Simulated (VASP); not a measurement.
Input for VASP

**POSCAR**
```
Ba(MgP)2
1
    4.3742800000     0.0000000000     0.0000000000
   -2.1871400000     3.7882380000     0.0000000000
    0.0000000000     0.0000000000     7.6266900000
Ba Mg P
1 2 2
Direct
  0.0000000000   0.0000000000   0.0000000000
  0.6666670000   0.3333330000   0.3781400000
  0.3333330000   0.6666670000   0.6218600000
  0.6666670000   0.3333330000   0.7212500000
  0.3333330000   0.6666670000   0.2787500000
```

**INCAR**
```
SYSTEM = Ba(MgP)2
PREC = Accurate
ENCUT = 400
EDIFF = 1E-6
NELM = 25
ALGO = VeryFast
LREAL = .FALSE.
LASPH = .TRUE.
ISMEAR = 0
SIGMA = 0.05
GGA = PE
LMAXMIX = 4
LWAVE = .FALSE.
LCHARG = .FALSE.
ISIF = 2
HFSCREEN = 0.2
AEXX = 0.25
LHFCALC = .TRUE.
PRECFOCK = Fast
ISYM = 3
```

File KPOINTS:
```
Automatic mesh
0
Gamma
2 2 2
0 0 0
```

POTCAR, in this order: Ba_sv Mg P (PBE.64 set). Program: vasp_std.

### Question
Does this input run properly? What does VASP do?

### Answer
There is a fault: a hybrid functional was run with ALGO = VeryFast. The run did not converge; its last values are not results. Against the sound run, the energy per atom (σ→0) goes up by 15.902 eV/atom; the pressure drops by 5.37 GPa; the largest force goes up by 0.284 eV/Å.

### standard output
```
 POSCAR found type information on POSCAR BaMgP
 POSCAR found :  3 types and       5 ions
 Reading from existing POTCAR
 Reading from existing POTCAR
 LDA part: xc-table for (Slater+PW92), standard interpolation
 POSCAR, INCAR and KPOINTS ok, starting setup
 WAVECAR not read
 entering main loop
       N       E                     dE             d eps       ncg     rms          rms(c)
RMM:   1    -0.156641662743E+04   -0.15664E+04   -0.60885E+03    64   0.873E+02
RMM:   2    -0.169303997685E+04   -0.12662E+03   -0.14466E+03    64   0.193E+02
RMM:   3    -0.174197241492E+04   -0.48932E+02   -0.56482E+02    64   0.102E+02
RMM:   4    -0.174774844214E+04   -0.57760E+01   -0.15633E+02    64   0.674E+01
RMM:   5    -0.174939850821E+04   -0.16501E+01   -0.45700E+01    64   0.301E+01
RMM:   6    -0.175010958539E+04   -0.71108E+00   -0.22047E+01    64   0.219E+01
RMM:   7    -0.175016976340E+04   -0.60178E-01   -0.10611E+01    64   0.128E+01
RMM:   8    -0.175011240555E+04    0.57358E-01   -0.69006E+00    64   0.110E+01
RMM:   9    -0.175012432911E+04   -0.11924E-01   -0.41013E+00   217   0.773E+00
RMM:  10    -0.175001996492E+04    0.10436E+00   -0.15290E+00   213   0.522E+00
RMM:  11    -0.174999410684E+04    0.25858E-01   -0.12293E+00   213   0.496E+00
RMM:  12    -0.174997419189E+04    0.19915E-01   -0.12194E+00   213   0.484E+00    0.611E+00
RMM:  13     0.598746155203E+02    0.18098E+04   -0.43914E+01   256   0.326E+01    0.932E+00
RMM:  14     0.566802608004E+02   -0.31944E+01   -0.20962E+00   208   0.738E+00    0.460E+00
RMM:  15     0.570445864047E+02    0.36433E+00   -0.14110E+00   216   0.552E+00    0.220E+00
RMM:  16     0.571596349629E+02    0.11505E+00   -0.11518E+00   220   0.494E+00    0.104E+00
RMM:  17     0.572424356859E+02    0.82801E-01   -0.11492E+00   222   0.487E+00    0.506E-01
RMM:  18     0.572539708896E+02    0.11535E-01   -0.11200E+00   224   0.482E+00    0.242E-01
RMM:  19     0.572855793143E+02    0.31608E-01   -0.11395E+00   227   0.482E+00    0.150E-01
RMM:  20     0.572873079429E+02    0.17286E-02   -0.11298E+00   230   0.484E+00    0.100E-01
RMM:  21     0.573026494817E+02    0.15342E-01   -0.11557E+00   229   0.486E+00    0.868E-02
RMM:  22     0.572989493999E+02   -0.37001E-02   -0.11575E+00   233   0.489E+00    0.670E-02
RMM:  23     0.573123188577E+02    0.13369E-01   -0.11839E+00   232   0.491E+00    0.655E-02
RMM:  24     0.573078450946E+02   -0.44738E-02   -0.11807E+00   234   0.493E+00    0.472E-02
RMM:  25     0.573176933324E+02    0.98482E-02   -0.12051E+00   234   0.494E+00

 -----------------------------------------------------------------------------
|                                                                             |
|           W    W    AA    RRRRR   N    N  II  N    N   GGGG   !!!           |
|           W    W   A  A   R    R  NN   N  II  NN   N  G    G  !!!           |
|           W    W  A    A  R    R  N N  N  II  N N  N  G       !!!           |
|           W WW W  AAAAAA  RRRRR   N  N N  II  N  N N  G  GGG   !            |
|           WW  WW  A    A  R   R   N   NN  II  N   NN  G    G                |
|           W    W  A    A  R    R  N    N  II  N    N   GGGG   !!!           |
|                                                                             |
|     The electronic self-consistency was not achieved in the given           |
|     number of steps (NELM). The forces and other quantities evaluated       |
|     might not be reliable so examine the results carefully. If you find     |
|     spurious results, we suggest increasing NELM, if you were close to      |
|     convergence or switching to a different ALGO or adjusting the           |
|     density mixing parameters otherwise.                                    |
|                                                                             |
 -----------------------------------------------------------------------------

   1 F= 0.57317693E+02 E0= 0.57317693E+02  d E =-.197317E-11
```

### OUTCAR
```
------------------------ aborting loop EDIFF was not reached (unconverged)  ----------------------------
  FORCE on cell =-STRESS in cart. coord.  units (eV):
  Direction    XX          YY          ZZ          XY          YZ          ZX
  --------------------------------------------------------------------------------------
  Total       -3.2822164     -3.2822171     -5.6112658     -0.0000000     -0.0000000      0.0000000
  in kB      -41.6100142    -41.6100229    -71.1363361     -0.0000000     -0.0000000      0.0000000
  external PRESSURE =     -51.4521244 kB  Pullay stress =       0.0000000 kB
  volume of cell :      126.38
      direct lattice vectors                 reciprocal lattice vectors
     4.374280000  0.000000000  0.000000000     0.228609051  0.131987483  0.000000000
    -2.187140000  3.788238000  0.000000000     0.000000000  0.263974967  0.000000000
     0.000000000  0.000000000  7.626690000     0.000000000  0.000000000  0.131118480
 POSITION                                       TOTAL-FORCE (eV/Angst)
 -----------------------------------------------------------------------------------
      0.00000      0.00000      0.00000         0.000000     -0.000000      0.000000
      2.18714      1.26274      2.88396         0.000000     -0.000000     -0.075489
     -0.00000      2.52549      4.74273         0.000000      0.000000      0.075489
      2.18714      1.26274      5.50075        -0.000000      0.000000      0.391335
     -0.00000      2.52549      2.12594         0.000000     -0.000000     -0.391335
 -----------------------------------------------------------------------------------
    total drift:                               -0.044410     -0.035700      0.227452
  FREE ENERGIE OF THE ION-ELECTRON SYSTEM (eV)
  ---------------------------------------------------
  free  energy   TOTEN  =        57.3176933324 eV

  energy  without entropy=       57.3176933324  energy(sigma->0) =       57.31769333

  exchange ACFDT corr.  =        -0.00000000  see jH, gK, PRB 81, 115126
```
(Selected blocks of OUTCAR.)

To mend it, set ALGO = Normal.

The mended run (HSE06 screened hybrid, plane waves, VASP's PBE PAW potentials (set 64)) converges, and its OSZICAR ends with
```
   1 F= -.22192829E+02 E0= -.22192829E+02  d E =-.407629E-13
```

The structure comes from a computed database's BaMg2P2 entry (P-3m1); how it stands against other phases isn't given here. The cell was not relaxed at this level.
